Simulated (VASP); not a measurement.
Input of a VASP 6.6.1 run:

INCAR

```
SYSTEM = PtSeS
  PREC = Accurate
  ENCUT = 520
  EDIFF = 1E-6
  ISMEAR = 0
  SIGMA = 0.1
  LREAL = .FALSE.
  LASPH = .TRUE.
  NELM = 80
  ALGO = Normal
  ISIF = 2
  LWAVE = .FALSE.
  LCHARG = .TRUE.
  LDIPOL = .TRUE.
  IDIPOL = 3
  DIPOL = 0.5 0.5 0.500
  GGA = PE
  IVDW = 12
  LELF = .TRUE.
  LVHAR = .TRUE.
  LVACPOTAV = .TRUE.
  NBANDS = 18
```

The input KPOINTS:

```
regular mesh
0
G
  9 9 1
  0 0 0
```

POSCAR

```
PtSeS
1.0
    3.4829596935      0.0000000000      0.0000000000
   -1.7414798467      3.0163315749      0.0000000000
    0.0000000000      0.0000000000     32.0000000000
Pt S Se
1 1 1
Direct
    0.0000000000      0.0000000000      0.5031719651
    0.3333333333      0.6666666667      0.5444964023
    0.3333333333      0.6666666667      0.4523316326
```

Potentials or basis: VASP PAW PBE potentials, release 64 (Pt, S, Se).

Run with:

```console
$ cat potpaw_PBE.64/Pt/POTCAR potpaw_PBE.64/S/POTCAR potpaw_PBE.64/Se/POTCAR > POTCAR
$ mpirun -np 1 vasp_std > vasp.out
```

**Question.** Predict the dispersion energy per atom.

**Answer.** -0.299 eV.

**Question.** Estimate the largest force.

**Answer.** 0.036 eV/Å.

Forces in eV/Å, atoms in the order of the input:
```
Pt   0.000  0.000  0.031
S    0.000  0.000 -0.036
Se   0.000  0.000  0.005
```

The run has no spin-orbit coupling, so splittings on Pt are missing.

The PBE+D3(BJ) single point behind this (3 atoms in its input) took 81 s of wall time on one MPI rank of AMD EPYC 9R45 (Zen 5). The host was shared with other jobs.
